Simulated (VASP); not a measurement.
# ZnAg (Pm-3m) in VASP: notebook

Runs on ZnAg. Level: r2SCAN. Tasks: single point.

All numbers are computed with VASP 6.6.1; they aren't measurements. Logs are shortened: lines on timing, memory, paths and dates and some standing lists are left out, and cuts for length are marked.

## (1) The cell of the first run

The structure is cubic, space group Pm-3m (No. 221). Conventional cell: a = 3.131 Å, b = 3.131 Å, c = 3.131 Å, α = 90.00°, β = 90.00°, γ = 90.00°. Within 3.6 Å of Zn (site symmetry m-3m) lie 8 Ag at 2.71 Å and 6 Zn at 3.13 Å. Ag (site symmetry m-3m) has 8 Zn at 2.71 Å and 6 Ag at 3.13 Å within 3.6 Å.

## (2) Single point, r2SCAN

POSCAR reads:

```
ZnAg
1.0
    3.1306055070      0.0000000000      0.0000000000
    0.0000000000      3.1306055070      0.0000000000
    0.0000000000      0.0000000000      3.1306055070
Zn Ag
1 1
Direct
    0.0000000000      0.0000000000      0.0000000000
    0.5000000000      0.5000000000      0.5000000000
```

INCAR.step1 reads:

```
SYSTEM = ZnAg
ALGO     = Normal         ! electronic algorithm
EDIFF    = 1E-4           ! SCF threshold, eV
ENCUT    = 520            ! plane-wave cutoff, eV
GGA      = PE             ! functional
ISMEAR   = -1             ! smearing method
LASPH    = .True.         ! aspherical terms in the spheres
LCHARG   = .False.        ! write CHGCAR
LREAL    = .False.        ! projectors in reciprocal space
LWAVE    = .True.         ! write WAVECAR
NBANDS   = 18             ! bands
NELM     = 80             ! most SCF steps
PREC     = Accurate       ! precision mode
SIGMA    = 0.1            ! smearing width, eV
```

INCAR.step2 reads:

```
SYSTEM = ZnAg
ALGO     = Normal         ! electronic algorithm
EDIFF    = 1E-7           ! SCF threshold, eV
ENCUT    = 520            ! plane-wave cutoff, eV
ISIF     = 2              ! what is computed and relaxed
ISMEAR   = -1             ! smearing method
ISTART   = 1            
LASPH    = .True.         ! aspherical terms in the spheres
LCHARG   = .False.        ! write CHGCAR
LMIXTAU  = .True.       
LREAL    = .False.        ! projectors in reciprocal space
LWAVE    = .False.        ! write WAVECAR
METAGGA  = R2SCAN         ! meta-GGA
NBANDS   = 18             ! bands
NELM     = 80             ! most SCF steps
PREC     = Accurate       ! precision mode
SIGMA    = 0.1            ! smearing width, eV
```

KPOINTS reads:

```
k-points
0
Gamma
  13 13 13
  0 0 0
```

Potentials or basis: VASP PAW PBE potentials, release 64 (Zn, Ag).

Command:

```
cat potpaw_PBE.64/Zn/POTCAR potpaw_PBE.64/Ag/POTCAR > POTCAR
cp INCAR.step1 INCAR
mpirun -np 1 vasp_std > vasp.out
cp INCAR.step2 INCAR
mpirun -np 1 vasp_std > vasp.out
```

OUTCAR:

```text
SYSTEM = ZnAg
   EDIFF = 1E-7
   ENCUT = 520
   ISIF = 2
   ISMEAR = -1
   ISTART = 1
   LASPH = .True.
   LREAL = .False.
   METAGGA = R2SCAN
   NELM = 80
   PREC = Accurate

 ion  position               nearest neighbor table
   1  0.000  0.000  0.000-   2 2.71   2 2.71   2 2.71   2 2.71   2 2.71   2 2.71   2 2.71   2 2.71

   2  0.500  0.500  0.500-   1 2.71   1 2.71   1 2.71   1 2.71   1 2.71   1 2.71   1 2.71   1 2.71

  LATTYP: Found a simple cubic cell.
 ALAT       =     3.1306055070

  Lattice vectors:

 A1 = (   3.1306055070,   0.0000000000,   0.0000000000)
 A2 = (   0.0000000000,   3.1306055070,   0.0000000000)
 A3 = (   0.0000000000,   0.0000000000,   3.1306055070)

Analysis of symmetry for initial positions (statically):
=====================================================================
 Subroutine PRICEL returns:
 Original cell was already a primitive cell.

 Routine SETGRP: Setting up the symmetry group for a
 simple cubic supercell.

 Subroutine GETGRP returns: Found 48 space group operations
 (whereof 48 operations were pure point group operations)
 out of a pool of 48 trial point group operations.

The static configuration has the point symmetry O_h .

Analysis of symmetry for dynamics (positions and initial velocities):
=====================================================================
 Subroutine PRICEL returns:
 Original cell was already a primitive cell.

 Routine SETGRP: Setting up the symmetry group for a
 simple cubic supercell.

 Subroutine GETGRP returns: Found 48 space group operations
 (whereof 48 operations were pure point group operations)
 out of a pool of 48 trial point group operations.

The dynamic configuration has the point symmetry O_h .

 Subroutine INISYM returns: Found 48 space group operations
 (whereof 48 operations are pure point group operations),
 and found     1 'primitive' translations

----------------------------------------------------------------------------------------

                                     Primitive cell

  volume of cell :      30.6821

  direct lattice vectors                    reciprocal lattice vectors
     3.130605507  0.000000000  0.000000000     0.319427024  0.000000000  0.000000000
     0.000000000  3.130605507  0.000000000     0.000000000  0.319427024  0.000000000
     0.000000000  0.000000000  3.130605507     0.000000000  0.000000000  0.319427024

  length of vectors
     3.130605507  3.130605507  3.130605507     0.319427024  0.319427024  0.319427024

  position of ions in fractional coordinates (direct lattice)
     0.000000000  0.000000000  0.000000000
     0.500000000  0.500000000  0.500000000

  ion indices of the primitive-cell ions
   primitive index   ion index
                 1           1
                 2           2

----------------------------------------------------------------------------------------

 KPOINTS: k-points

Automatic generation of k-mesh.
 Grid dimensions read from file:
 generate k-points for:   13   13   13

 Generating k-lattice:

  Cartesian coordinates                     Fractional coordinates (reciprocal lattice)
     0.024571310  0.000000000  0.000000000     0.076923077  0.000000000  0.000000000
     0.000000000  0.024571310  0.000000000     0.000000000  0.076923077  0.000000000
     0.000000000  0.000000000  0.024571310     0.000000000  0.000000000  0.076923077

  Length of vectors
     0.024571310  0.024571310  0.024571310

  Shift w.r.t. Gamma in fractional coordinates (k-lattice)
     0.000000000  0.000000000  0.000000000

 Subroutine IBZKPT returns following result:
 ===========================================

 Found     84 irreducible k-points:

 Following reciprocal coordinates:
            Coordinates               Weight
  0.000000  0.000000  0.000000      1.000000
  0.076923  0.000000  0.000000      6.000000
  0.153846  0.000000  0.000000      6.000000
  0.230769  0.000000  0.000000      6.000000
  0.307692  0.000000  0.000000      6.000000
  0.384615  0.000000  0.000000      6.000000
[... 16 lines left out ...]
  0.307692  0.307692  0.000000     12.000000
  0.384615  0.307692  0.000000     24.000000
 [... further k-points ...]
   k-points           NKPTS =     84   k-points in BZ     NKDIM =     84   number of bands    NBANDS=     18
   number of dos      NEDOS =    301   number of ions     NIONS =      2
   total plane-waves  NPLWV =  13824
   dimension x,y,z NGX =    24 NGY =   24 NGZ =   24
   dimension x,y,z NGXF=    48 NGYF=   48 NGZF=   48
   ions per type =               1   1
   NGX,Y,Z   is equivalent  to a cutoff of  12.74, 12.74, 12.74 a.u.
   NGXF,Y,Z  is equivalent  to a cutoff of  25.49, 25.49, 25.49 a.u.
 SYSTEM =  ZnAg
   PREC   = accura    normal or accurate (medium, high low for compatibility)
   ISTART =      1    job   : 0-new  1-cont  2-samecut
   ICHARG =      0    charge: 1-file 2-atom 10-const
   ISPIN  =      1    spin polarized calculation?
   LNONCOLLINEAR =      F non collinear calculations
   LSORBIT =      F    spin-orbit coupling
   LASPH  =      T    aspherical Exc in radial PAW
   ENCUT  =  520.0 eV  38.22 Ry    6.18 a.u.   5.82  5.82  5.82*2*pi/ulx,y,z
   NELM   =     80;   NELMIN=  2; NELMDL=  0     # of ELM steps
   EDIFF  = 0.1E-06   stopping-criterion for ELM
   LREAL  =      F    real-space projection
   EDIFFG = 0.1E-05   stopping-criterion for IOM
   NSW    =      0    number of steps for IOM
   IBRION =     -1    ionic relax: 0-MD 1-quasi-New 2-CG
   NFREE  =      0    steps in history (QN), initial steepest desc. (CG)
   ISIF   =      2    stress and relaxation
   ISYM   =      2    0-nonsym 1-usesym 2-fastsym
   POTIM  = 0.5000    time-step for ionic-motion
   TEBEG  =    0.0;   TEEND  =   0.0 temperature during run
   PSTRESS=    0.0 pullay stress
   NELECT =      23.0000    total number of electrons
   NUPDOWN=      -1.0000    fix difference up-down
   EMIN   =  10.00;   EMAX   =-10.00  energy-range for DOS
   EFERMI =   0.00;   METHOD = LEGACY
   ISMEAR =    -1;   SIGMA  =   0.10  broadening in eV -4-tet -1-fermi 0-gaus
   EFERMI_NEDOS =   21; number of points for ismear=-14 and -15
   IALGO  =     38    algorithm
   IMIX   =      4    mixing-type and parameters
     AMIX     =   0.40;   BMIX     =  1.00
     AMIX_MAG =   1.60;   BMIX_MAG =  1.00
  volume/ion in A,a.u.               =      15.34       103.53
  Fermi-wavevector in a.u.,A,eV,Ry     =   1.487153  2.810312 30.090988  2.211625
  Thomas-Fermi vector in A             =   2.600350
   LORBIT       =      0    0 simple, 1 ext, 2 COOP (PROOUT), +10 PAW based schemes
   METAGGA = R2SCAN    functional components
   LHFCALC =     F    Hartree Fock is set to
   AEXX    =    0.0000 exact exchange contribution
   IVDW    =     0    specifies the selected vdW correction
   LEPSILON=     F    determine dielectric tensor
   LRPA    =     F    only Hartree local field effects (RPA)
 non-spin polarized calculation
  energy-cutoff  :      520.00
  volume of cell :       30.68
 maximum number of plane-waves:       845
 NGX is ok and might be reduce to    24
   NGX = 11   NGY = 11   NGZ = 11

 number of electron      22.9999986 magnetization

 Free energy of the ion-electron system (eV)
  ---------------------------------------------------
  ext. energy  EPLUGINS =         0.00000000
  ---------------------------------------------------
  free energy    TOTEN  =       -30.32620838 eV

  energy without entropy =      -30.30944799  energy(sigma->0) =      -30.31782818

 E-fermi :   6.5595     XC(G=0): -13.2302

 val. band max:        6.5271382380   @ k =   0.4615   0.3077   0.3077
 cond. band min:       6.5688955650   @ k =   0.3846   0.2308   0.2308
 fundamental gap:      0.0417573269
 Fermi energy:         6.5594829306

 k-point     1 :       0.0000    0.0000    0.0000
  band No.  band energies     occupation
      1      -3.4745      2.00000
      2      -1.8589      2.00000
      3      -1.8589      2.00000
      4      -1.1934      2.00000
      5      -1.1934      2.00000
      6      -1.1934      2.00000
[... 10 lines left out ...]
     17      18.0210      0.00000
     18      26.8097      0.00000

 k-point     2 :       0.0769    0.0000    0.0000
  band No.  band energies     occupation
      1      -3.3707      2.00000
      2      -1.8384      2.00000
      3      -1.8301      2.00000
      4      -1.1952      2.00000
      5      -1.1952      2.00000
      6      -1.1852      2.00000
[... 10 lines left out ...]
     17      18.9966      0.00000
     18      26.3217      0.00000

 k-point     3 :       0.1538    0.0000    0.0000
  band No.  band energies     occupation
      1      -3.0650      2.00000
      2      -1.7802      2.00000
      3      -1.7489      2.00000
      4      -1.1996      2.00000
      5      -1.1996      2.00000
      6      -1.1623      2.00000
[... 10 lines left out ...]
     17      21.1944      0.00000
     18      25.3402      0.00000

 k-point     4 :       0.2308    0.0000    0.0000
  band No.  band energies     occupation
      1      -2.5799      2.00000
      2      -1.6938      2.00000
      3      -1.6262      2.00000
      4      -1.2049      2.00000
      5      -1.2049      2.00000
      6      -1.1294      2.00000
[... 375 lines left out ...]
      4      -1.2655      2.00000
      5      -1.1994      2.00000
      6       0.0468      2.00000
[... 10 lines left out ...]
     17      20.1982      0.00000
     18      21.4904      0.00000

 k-point    23 :       0.3077    0.3077    0.0000
  band No.  band energies     occupation
      1      -1.7876      2.00000
      2      -1.6194      2.00000
      3      -1.3995      2.00000
      4      -1.2338      2.00000
      5      -1.1949      2.00000
      6      -0.3756      2.00000
[... 10 lines left out ...]
     17      22.1946      0.00000
     18      22.5246      0.00000

 k-point    24 :       0.3846    0.3077    0.0000
  band No.  band energies     occupation
      1      -1.7826      2.00000
      2      -1.6714      2.00000
      3      -1.4227      2.00000
      4      -1.3075      2.00000
      5      -1.1030      2.00000
      6      -0.1470      2.00000
[... 10 lines left out ...]
     17      21.5880      0.00000
     18      21.7565      0.00000

 [... further k-points ...]

------------------------ aborting loop because EDIFF is reached ----------------------------------------

  FORCE on cell =-STRESS in cart. coord.  units (eV):
  Direction    XX          YY          ZZ          XY          YZ          ZX
  --------------------------------------------------------------------------------------
  -------------------------------------------------------------------------------------
  Total        0.2633630      0.2633630      0.2633630      0.0000000      0.0000000      0.0000000
  in kB       13.7524563     13.7524563     13.7524563      0.0000000      0.0000000      0.0000000
  external PRESSURE =      13.7524563 kB  Pullay stress =       0.0000000 kB

 VOLUME and BASIS-vectors are now :
 -----------------------------------------------------------------------------
  energy-cutoff  :      520.00
  volume of cell :       30.68
      direct lattice vectors                 reciprocal lattice vectors
     3.130605507  0.000000000  0.000000000     0.319427024  0.000000000  0.000000000
     0.000000000  3.130605507  0.000000000     0.000000000  0.319427024  0.000000000
     0.000000000  0.000000000  3.130605507     0.000000000  0.000000000  0.319427024

 POSITION                                       TOTAL-FORCE (eV/Angst)
 -----------------------------------------------------------------------------------
      0.00000      0.00000      0.00000         0.000000      0.000000      0.000000
      1.56530      1.56530      1.56530         0.000000      0.000000      0.000000
 -----------------------------------------------------------------------------------
    total drift:                                0.000000      0.000000     -0.000000

  FREE ENERGIE OF THE ION-ELECTRON SYSTEM (eV)
  ---------------------------------------------------
  free  energy   TOTEN  =       -30.3262083780 eV

  energy  without entropy=      -30.3094479913  energy(sigma->0) =      -30.31782818
```

Run time: 2.5 min. Hardware: 1 thread of Intel Xeon 8259CL, shared host; peak memory 0.18 GiB.

Results:

```
Free energy            : -30.3262 eV
Pressure               : 1.4 GPa
Band gap on the k mesh : zero (an odd number of electrons rules out a gap without spin polarisation)
```

Caveat: the PAW data sets were made with another functional, which shifts forces and pressure a little.

## (3) Single point, r2SCAN

This run uses another cell than the first one, of 15.50 Å³/atom.

POSCAR reads:

```
ZnAg
1.0
    3.1411109733      0.0000000000      0.0000000000
    0.0000000000      3.1411109733      0.0000000000
    0.0000000000      0.0000000000      3.1411109733
Zn Ag
1 1
Direct
    0.0000000000      0.0000000000      0.0000000000
    0.5000000000      0.5000000000      0.5000000000
```

INCAR.step1 reads:

```
SYSTEM = ZnAg
  PREC = Accurate
  ENCUT = 520
  ISMEAR = -1
  SIGMA = 0.1
  LREAL = .False.
  LASPH = .True.
  NELM = 100
  NBANDS = 18
  GGA = PE
  ALGO = Normal
  EDIFF = 1E-4
  LWAVE = .True.
  LCHARG = .False.
```

INCAR.step2 reads:

```
SYSTEM = ZnAg
  PREC = Accurate
  ENCUT = 520
  EDIFF = 1E-7
  ISMEAR = -1
  SIGMA = 0.1
  LREAL = .False.
  LASPH = .True.
  NELM = 100
  ALGO = Normal
  ISIF = 2
  LWAVE = .False.
  LCHARG = .False.
  METAGGA = R2SCAN
  LMIXTAU = .True.
  NBANDS = 18
  ISTART = 1
```

KPOINTS reads:

```
Automatic mesh
0
Gamma
  13 13 13
  0 0 0
```

Potentials or basis: VASP PAW PBE potentials, release 64 (Zn, Ag).

Command:

```
cat potpaw_PBE.64/Zn/POTCAR potpaw_PBE.64/Ag/POTCAR > POTCAR
cp INCAR.step1 INCAR
mpirun -np 1 vasp_std > vasp.out
cp INCAR.step2 INCAR
mpirun -np 1 vasp_std > vasp.out
```

It took 1.8 min on 1 thread of Intel Xeon 8259CL, shared host; peak memory 0.18 GiB.

It converged, with:

| Property | Result |
| --- | --- |
| Free energy | -30.3277 eV |
| Pressure | 0.2 GPa |
| Band gap on the k mesh | zero (an odd number of electrons rules out a gap without spin polarisation) |

Levels at points of the mesh, in eV from the Fermi level:
| k point | band 9 | band 10 | band 11 | band 12 | band 13 | band 14 |
| --- | --- | --- | --- | --- | --- | --- |
| (0.00, 0.00, 0.00) | -4.64 | -4.64 | -4.64 | 5.69 | 5.69 | 5.69 |

Caveat: the PAW data sets were made with another functional, which shifts forces and pressure a little.

## (4) Single point, r2SCAN

This run uses another cell than the first one, of 15.65 Å³/atom.

POSCAR reads:

```
ZnAg
1.0
    3.1515466346      0.0000000000      0.0000000000
    0.0000000000      3.1515466346      0.0000000000
    0.0000000000      0.0000000000      3.1515466346
Zn Ag
1 1
Direct
    0.0000000000      0.0000000000      0.0000000000
    0.5000000000      0.5000000000      0.5000000000
```

INCAR.step1 reads:

```
ALGO = Normal
EDIFF = 1E-4
ENCUT = 520
GGA = PE
ISMEAR = -1
LASPH = T
LCHARG = F
LREAL = F
LWAVE = T
NBANDS = 18
NELM = 60
PREC = Accurate
SIGMA = 0.1
```

INCAR.step2 reads:

```
ALGO = Normal
EDIFF = 1E-7
ENCUT = 520
ISIF = 2
ISMEAR = -1
ISTART = 1
LASPH = T
LCHARG = F
LMIXTAU = T
LREAL = F
LWAVE = F
METAGGA = R2SCAN
NBANDS = 18
NELM = 60
PREC = Accurate
SIGMA = 0.1
```

KPOINTS reads:

```
k-points
0
Gamma
  13 13 13
```

Command:

```
cat potpaw_PBE.64/Zn/POTCAR potpaw_PBE.64/Ag/POTCAR > POTCAR
cp INCAR.step1 INCAR
mpirun -np 1 vasp_std > vasp.out
cp INCAR.step2 INCAR
mpirun -np 1 vasp_std > vasp.out
```

Wall time 3.3 min (1 thread of Intel Xeon 8259CL, shared host); peak memory 0.18 GiB.

Results (log left out):

```
Free energy            : -30.3270 eV
Pressure               : -0.8 GPa
Band gap on the k mesh : zero (an odd number of electrons rules out a gap without spin polarisation)
```

Levels at points of the mesh, in eV from the Fermi level:
| k point | band 9 | band 10 | band 11 | band 12 | band 13 | band 14 |
| --- | --- | --- | --- | --- | --- | --- |
| (0.00, 0.00, 0.00) | -4.62 | -4.62 | -4.62 | 5.67 | 5.67 | 5.67 |

Caveat: the PAW data sets were made with another functional, which shifts forces and pressure a little.

## (5) Overview

```csv
cell,gap on the mesh (eV),pressure (GPa)
"a = 3.131 Å, 2 atoms",none,1.4
"a = 3.141 Å, 2 atoms",none,0.2
"a = 3.152 Å, 2 atoms",none,-0.8
```

Alike in all rows: task single point; level r2SCAN; potentials or basis VASP PAW PBE potentials, release 64 (Zn, Ag); no spin polarisation; k mesh 13 × 13 × 13; cutoff (eV) 520; smearing fermi-dirac 0.1 eV.

Caveats: the PAW data sets were made with another functional, which shifts forces and pressure a little.

Absolute energies hang on the potentials; compare differences alone.

The gap in the log of VASP goes by the Fermi energy; the results here count the filled bands.